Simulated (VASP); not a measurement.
```xyz
1
Lattice="0.0000 1.7003 1.7003 1.7003 0.0000 1.7003 1.7003 1.7003 0.0000" Properties=species:S:1:pos:R:3 pbc="T T T"
Fe     0.0000     0.0000     0.0000
```

Method: PBEsol GGA, VASP's PBE PAW potentials (set 64) (plane waves; VASP 6.6.1). Settings: 400 eV cut-off, Gaussian smearing of 0.050 eV, potentials Fe.

**Question.** Give the energies of bands 1 to 6 at the high-symmetry points, in eV from the Fermi level.

**Answer.** 
```csv
band,Γ,X,U,L,W
1,-9.10,-5.24,-4.26,-5.10,-4.02
2,-1.73,-4.46,-3.73,-1.83,-2.75
3,-1.73,1.04,-1.34,-1.83,-2.75
4,-1.73,1.36,0.13,0.17,-0.23
5,-0.07,1.36,0.95,1.07,1.36
6,-0.07,3.35,7.69,1.07,9.84
```

It has no gap at this level: it comes out as a metal or semimetal.

The structure comes from a measured Fe entry (Fm-3m) of the Crystallography Open Database, whose conditions weren't checked. It was relaxed first, which changed the volume by -17 %. The run is not spin-polarised, so no magnetic state was tried.
